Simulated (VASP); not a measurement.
```
CELL_PARAMETERS angstrom
     -1.60167     1.64981     2.50234
      1.60167    -1.64981     2.50234
      1.60167     1.64981    -2.50234
ATOMIC_POSITIONS crystal
  In 0.00000 0.00000 0.00000
```

The base run (VASP): PBE GGA, plane waves, VASP's PBE PAW potentials (set 64). Run with 400 eV cut-off, 14×14×14 Γ-centred mesh, first-order Methfessel-Paxton smearing of 0.10 eV, potentials In_d.

One setting is varied; ΔE counts from the most expensive setting. The base run took about 30 core-seconds. The timings are rough (shared machines, no repeats); factors under 2 mean little.

Pressures at a finite cut-off, here 400 eV, hold a Pulay part, which this task's highest cut-off puts under 0.2 GPa.

```csv
setting,cost over the base run,electronic steps,ΔE (meV/atom),pressure (GPa)
KPOINTS 1×1×1 Γ-centred mesh,about 1/20,11,2035.3,4.55
KPOINTS 3×3×3 Γ-centred mesh,about 1/20,10,652.5,1.50
KPOINTS 7×7×7 Γ-centred mesh,about 1/6,10,9.0,1.11
KPOINTS 8×8×8 Γ-centred mesh,about 1/4,10,5.6,1.31
KPOINTS 10×10×10 Γ-centred mesh,about 1/2,10,2.0,1.46
KPOINTS 11×11×11 Γ-centred mesh,within a factor of 2,10,5.9,1.54
base run,reference,10,0.0,1.40
```

Left out are runs that failed, have no time on record or changed the cell.

The compound is In in the bct structure. The cell was not relaxed at this level, it is distorted from the ideal structure.
